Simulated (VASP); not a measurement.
# MoRhN2 (P1) in VASP: single point with PBE

Aim: the single point of MoRhN2 with PBE.

Program: VASP 6.6.1. These are calculated values, not measurements. Logs are shortened: lines on timing, memory, paths and dates and some standing lists are left out, and cuts for length are marked.

### 1 Starting point

The typed cell holds 8 atoms: a = 2.764 Å, b = 2.863 Å, c = 10.638 Å, α = 91.17°, β = 90.86°, γ = 124.66°.

The cell was built by a generator and needn't be a form met in nature.

### 2 Single point, PBE

INCAR

```
PREC     = Accurate       # precision mode
ENCUT    = 520            # plane-wave cutoff, eV
EDIFF    = 1E-6           # SCF threshold, eV
ISMEAR   = -1             # smearing method
SIGMA    = 0.1            # smearing width, eV
LREAL    = F              # projectors in reciprocal space
LASPH    = T              # aspherical terms in the spheres
NELM     = 100            # most SCF steps
ALGO     = Fast           # electronic algorithm
ISIF     = 2              # what is computed and relaxed
LWAVE    = F              # write WAVECAR
LCHARG   = F              # write CHGCAR
GGA      = PE             # functional
NBANDS   = 49             # bands
```

KPOINTS

```
Automatic mesh
0
Gamma
  8 8 2
  0.5 0.5 0
```

POSCAR

```
MoRhN2
1.0
    2.7605360000     -0.1432390000     -0.0224790000
   -1.5043130000      2.4354740000     -0.0301280000
   -0.0814770000     -0.1731350000     10.6366390000
Rh Mo N
2 2 4
Direct
    0.0243310000      0.0053380000      0.0008970000
    0.9816420000      0.9914550000      0.5019690000
    0.3262070000      0.6612040000      0.7466610000
    0.6725260000      0.3479220000      0.2513020000
    0.3382590000      0.6567320000      0.1387580000
    0.6739930000      0.3385760000      0.6400290000
    0.3376170000      0.6783080000      0.3594810000
    0.6674050000      0.3319390000      0.8599800000
```

Potentials or basis: VASP PAW PBE potentials, release 64 (Rh_pv, Mo_sv, N).

Command:

```sh
> cat potpaw_PBE.64/Rh_pv/POTCAR potpaw_PBE.64/Mo_sv/POTCAR potpaw_PBE.64/N/POTCAR > POTCAR
> mpirun -np 1 vasp_std > vasp.out
```

OUTCAR:

```text
PREC = Accurate
   ENCUT = 520
   EDIFF = 1E-6
   ISMEAR = -1
   LREAL = F
   LASPH = T
   NELM = 100
   ISIF = 2
   GGA = PE

 ion  position               nearest neighbor table
   1  0.024  0.005  0.001-   5 2.10   8 2.13   8 2.15   5 2.18   5 2.22   8 2.27   4 3.00   3 3.10
                             4 3.13   3 3.14   3 3.17   4 3.17
   2  0.982  0.991  0.502-   7 2.08   6 2.12   6 2.17   6 2.19   7 2.25   7 2.26   3 3.00   4 3.03
                             3 3.04   3 3.10   4 3.14   4 3.15
   3  0.326  0.661  0.747-   6 1.84   8 1.95   8 1.96   6 1.99   6 2.02   8 2.06   2 3.00   2 3.04
                             1 3.10   2 3.10   1 3.14   1 3.17
   4  0.673  0.348  0.251-   7 1.87   5 1.96   7 1.99   5 2.00   5 2.00   7 2.01   1 3.00   2 3.03
                             1 3.13   2 3.14   2 3.15   1 3.17
   5  0.338  0.657  0.139-   4 1.96   4 2.00   4 2.00   1 2.10   1 2.18   1 2.22
   6  0.674  0.339  0.640-   3 1.84   3 1.99   3 2.02   2 2.12   2 2.17   2 2.19
   7  0.338  0.678  0.359-   4 1.87   4 1.99   4 2.01   2 2.08   2 2.25   2 2.26
   8  0.667  0.332  0.860-   3 1.95   3 1.96   3 2.06   1 2.13   1 2.15   1 2.27

  LATTYP: Found a triclinic cell.
 ALAT       =     2.6144225017
 B/A-ratio  =     1.0573429120
 C/A-ratio  =     4.0691051240
 COS(alpha) =     0.0149354149
 COS(beta)  =     0.0380676184
 COS(gamma) =     0.4345684669

  Lattice vectors:

 A1 = (   1.2562230000,   2.2922350000,  -0.0526070000)
 A2 = (   2.7605360000,  -0.1432390000,  -0.0224790000)
 A3 = (   0.0814770000,   0.1731350000, -10.6366390000)

Analysis of symmetry for initial positions (statically):
=====================================================================
 Subroutine PRICEL returns:
 Original cell was already a primitive cell.

 Routine SETGRP: Setting up the symmetry group for a
 triclinic supercell.

 Subroutine GETGRP returns: Found  1 space group operations
 (whereof  1 operations were pure point group operations)
 out of a pool of  2 trial point group operations.

The static configuration has the point symmetry C_1 .

Analysis of symmetry for dynamics (positions and initial velocities):
=====================================================================
 Subroutine PRICEL returns:
 Original cell was already a primitive cell.

 Routine SETGRP: Setting up the symmetry group for a
 triclinic supercell.

 Subroutine GETGRP returns: Found  1 space group operations
 (whereof  1 operations were pure point group operations)
 out of a pool of  2 trial point group operations.

The dynamic configuration has the point symmetry C_1 .

 Subroutine INISYM returns: Found  1 space group operations
 (whereof  1 operations are pure point group operations),
 and found     1 'primitive' translations

----------------------------------------------------------------------------------------

                                     Primitive cell

  volume of cell :      69.1954

  direct lattice vectors                    reciprocal lattice vectors
     2.760536000 -0.143239000 -0.022479000     0.374303010  0.231276821  0.006631719
    -1.504313000  2.435474000 -0.030128000     0.022074787  0.424320100  0.007075849
    -0.081477000 -0.173135000 10.636639000     0.000853562  0.001690646  0.094048717

  length of vectors
     2.764341101  2.862760714 10.638359998     0.440040556  0.424952834  0.094067785

  position of ions in fractional coordinates (direct lattice)
     0.024331000  0.005338000  0.000897000
     0.981642000  0.991455000  0.501969000
     0.326207000  0.661204000  0.746661000
     0.672526000  0.347922000  0.251302000
     0.338259000  0.656732000  0.138758000
     0.673993000  0.338576000  0.640029000
     0.337617000  0.678308000  0.359481000
     0.667405000  0.331939000  0.859980000

  ion indices of the primitive-cell ions
   primitive index   ion index
                 1           1
                 2           2
                 3           3
                 4           4
                 5           5
                 6           6
                 7           7
                 8           8

----------------------------------------------------------------------------------------

 KPOINTS: Automatic mesh

Automatic generation of k-mesh.
 Grid dimensions read from file:
 generate k-points for:    8    8    2

 Generating k-lattice:

  Cartesian coordinates                     Fractional coordinates (reciprocal lattice)
     0.046787876  0.028909603  0.000828965     0.125000000 -0.000000000  0.000000000
     0.002759348  0.053040012  0.000884481    -0.000000000  0.125000000 -0.000000000
     0.000426781  0.000845323  0.047024359     0.000000000  0.000000000  0.500000000

  Length of vectors
     0.055005070  0.053119104  0.047033892

  Shift w.r.t. Gamma in fractional coordinates (k-lattice)
     0.500000000  0.500000000  0.000000000

 Subroutine IBZKPT returns following result:
 ===========================================

 Found     64 irreducible k-points:

 Following reciprocal coordinates:
            Coordinates               Weight
  0.062500  0.062500 -0.000000      2.000000
  0.187500  0.062500  0.000000      2.000000
  0.312500  0.062500  0.000000      2.000000
  0.437500  0.062500  0.000000      2.000000
 -0.437500  0.062500 -0.000000      2.000000
 -0.312500  0.062500 -0.000000      2.000000
[... 16 lines left out ...]
 -0.187500  0.312500  0.000000      2.000000
 -0.062500  0.312500  0.000000      2.000000
 [... further k-points ...]
   k-points           NKPTS =     64   k-points in BZ     NKDIM =     64   number of bands    NBANDS=     49
   number of dos      NEDOS =    301   number of ions     NIONS =      8
   total plane-waves  NPLWV =  46080
   dimension x,y,z NGX =    24 NGY =   24 NGZ =   80
   dimension x,y,z NGXF=    48 NGYF=   48 NGZF=  160
   ions per type =               2   2   4
   NGX,Y,Z   is equivalent  to a cutoff of  14.43, 13.94, 12.50 a.u.
   NGXF,Y,Z  is equivalent  to a cutoff of  28.87, 27.87, 25.00 a.u.
 SYSTEM =  unknown system
   PREC   = accura    normal or accurate (medium, high low for compatibility)
   ISTART =      0    job   : 0-new  1-cont  2-samecut
   ICHARG =      2    charge: 1-file 2-atom 10-const
   ISPIN  =      1    spin polarized calculation?
   LNONCOLLINEAR =      F non collinear calculations
   LSORBIT =      F    spin-orbit coupling
   LASPH  =      T    aspherical Exc in radial PAW
   ENCUT  =  520.0 eV  38.22 Ry    6.18 a.u.   5.14  5.32 19.78*2*pi/ulx,y,z
   NELM   =    100;   NELMIN=  2; NELMDL= -5     # of ELM steps
   EDIFF  = 0.1E-05   stopping-criterion for ELM
   LREAL  =      F    real-space projection
   EDIFFG = 0.1E-04   stopping-criterion for IOM
   NSW    =      0    number of steps for IOM
   IBRION =     -1    ionic relax: 0-MD 1-quasi-New 2-CG
   NFREE  =      0    steps in history (QN), initial steepest desc. (CG)
   ISIF   =      2    stress and relaxation
   ISYM   =      2    0-nonsym 1-usesym 2-fastsym
   POTIM  = 0.5000    time-step for ionic-motion
   TEBEG  =    0.0;   TEEND  =   0.0 temperature during run
   PSTRESS=    0.0 pullay stress
   NELECT =      78.0000    total number of electrons
   NUPDOWN=      -1.0000    fix difference up-down
   EMIN   =  10.00;   EMAX   =-10.00  energy-range for DOS
   EFERMI =   0.00;   METHOD = LEGACY
   ISMEAR =    -1;   SIGMA  =   0.10  broadening in eV -4-tet -1-fermi 0-gaus
   EFERMI_NEDOS =   21; number of points for ismear=-14 and -15
   IALGO  =     68    algorithm
   IMIX   =      4    mixing-type and parameters
     AMIX     =   0.40;   BMIX     =  1.00
     AMIX_MAG =   1.60;   BMIX_MAG =  1.00
  volume/ion in A,a.u.               =       8.65        58.37
  Fermi-wavevector in a.u.,A,eV,Ry     =   1.703782  3.219681 39.495979  2.902873
  Thomas-Fermi vector in A             =   2.783306
   LORBIT       =      0    0 simple, 1 ext, 2 COOP (PROOUT), +10 PAW based schemes
   GGA     = PE    functional components
   LHFCALC =     F    Hartree Fock is set to
   AEXX    =    0.0000 exact exchange contribution
   IVDW    =     0    specifies the selected vdW correction
   LEPSILON=     F    determine dielectric tensor
   LRPA    =     F    only Hartree local field effects (RPA)
 non-spin polarized calculation
 RMM-DIIS sequential band-by-band and
  energy-cutoff  :      520.00
  volume of cell :       69.20
 maximum number of plane-waves:      1892
 NGX is ok and might be reduce to    24
   NGX = 11   NGY = 11   NGZ = 39

 number of electron      78.0000001 magnetization

 Free energy of the ion-electron system (eV)
  ---------------------------------------------------
  ext. energy  EPLUGINS =         0.00000000
  ---------------------------------------------------
  free energy    TOTEN  =       -64.09350632 eV

  energy without entropy =      -63.97013904  energy(sigma->0) =      -64.03182268

 E-fermi :  14.8031     XC(G=0): -14.6097

 val. band max:       14.8013860651   @ k =  -0.4375   0.0625  -0.0000
 cond. band min:      14.8179444701   @ k =  -0.4375   0.1875  -0.0000
 fundamental gap:      0.0165584050
 Fermi energy:        14.8031285025

 k-point     1 :       0.0625    0.0625   -0.0000
  band No.  band energies     occupation
      1     -47.3624      2.00000
      2     -47.3227      2.00000
      3     -32.4942      2.00000
      4     -32.4657      2.00000
      5     -32.1367      2.00000
      6     -32.0641      2.00000
[... 41 lines left out ...]
     48      18.3938      0.00000
     49      18.5680      0.00000

 k-point     2 :       0.1875    0.0625    0.0000
  band No.  band energies     occupation
      1     -47.2572      2.00000
      2     -47.2184      2.00000
      3     -32.4626      2.00000
      4     -32.4538      2.00000
      5     -32.3430      2.00000
      6     -32.2551      2.00000
[... 1136 lines left out ...]
 k-point    24 :      -0.0625    0.3125    0.0000
  band No.  band energies     occupation
      1     -47.2368      2.00000
      2     -47.1978      2.00000
      3     -32.4681      2.00000
      4     -32.4398      2.00000
      5     -32.3625      2.00000
      6     -32.2708      2.00000
[... 41 lines left out ...]
     48      18.8558      0.00000
     49      19.5870      0.00000

 [... further k-points ...]

------------------------ aborting loop because EDIFF is reached ----------------------------------------

  FORCE on cell =-STRESS in cart. coord.  units (eV):
  Direction    XX          YY          ZZ          XY          YZ          ZX
  --------------------------------------------------------------------------------------
  -------------------------------------------------------------------------------------
  Total       37.2926559     38.5404680     33.1184449      8.6901095      1.9560829      3.1018051
  in kB      863.4888930    892.3812286    766.8375624    201.2142305     45.2919155     71.8204202
  external PRESSURE =     840.9025613 kB  Pullay stress =       0.0000000 kB

 VOLUME and BASIS-vectors are now :
 -----------------------------------------------------------------------------
  energy-cutoff  :      520.00
  volume of cell :       69.20
      direct lattice vectors                 reciprocal lattice vectors
     2.760536000 -0.143239000 -0.022479000     0.374303010  0.231276821  0.006631719
    -1.504313000  2.435474000 -0.030128000     0.022074787  0.424320100  0.007075849
    -0.081477000 -0.173135000 10.636639000     0.000853562  0.001690646  0.094048717

 POSITION                                       TOTAL-FORCE (eV/Angst)
 -----------------------------------------------------------------------------------
      0.05906      0.00936      0.00883        -0.189982     -0.100167     -0.030250
      1.17750      2.18715      5.28733         0.099863      0.098473     -0.068744
     -0.15499      1.43435      7.91471         2.395782      0.625673      2.134197
      1.31267      0.70751      2.64741        -0.994605     -1.148757     -1.352738
     -0.06546      1.52698      1.44853        -0.082903      0.234600     -2.790070
      1.29911      0.61724      6.78241        -1.902121     -1.144267     -4.614246
     -0.11767      1.54140      3.79564         1.177251      0.899967      3.957456
      1.27299      0.56394      9.12229        -0.503285      0.534477      2.764396
 -----------------------------------------------------------------------------------
    total drift:                               -0.000192      0.000053     -0.000292

  FREE ENERGIE OF THE ION-ELECTRON SYSTEM (eV)
  ---------------------------------------------------
  free  energy   TOTEN  =       -64.0935063152 eV

  energy  without entropy=      -63.9701390433  energy(sigma->0) =      -64.03182268
```

Wall time 4.5 min (1 thread of Intel Xeon Platinum 8488C (Sapphire Rapids), shared host); peak memory 0.32 GiB.

Results:

```
Free energy            : -64.0935 eV
Pressure               : 84.1 GPa
Largest force          : 5.120 eV/Å
Band gap on the k mesh : none (metal or under the smearing width)
```

Forces on the atoms (eV/Å):
```
Rh  -0.190 -0.100 -0.030
Rh   0.100  0.098 -0.069
Mo   2.396  0.626  2.134
Mo  -0.995 -1.149 -1.353
N   -0.083  0.235 -2.790
N   -1.902 -1.144 -4.614
N    1.177  0.900  3.957
N   -0.503  0.534  2.764
```

Caveat: the pressure on the cell as given is tens of GPa; forces of over 1 eV/Å show positions far from the minimum, so gaps and moduli don't describe the material at rest.
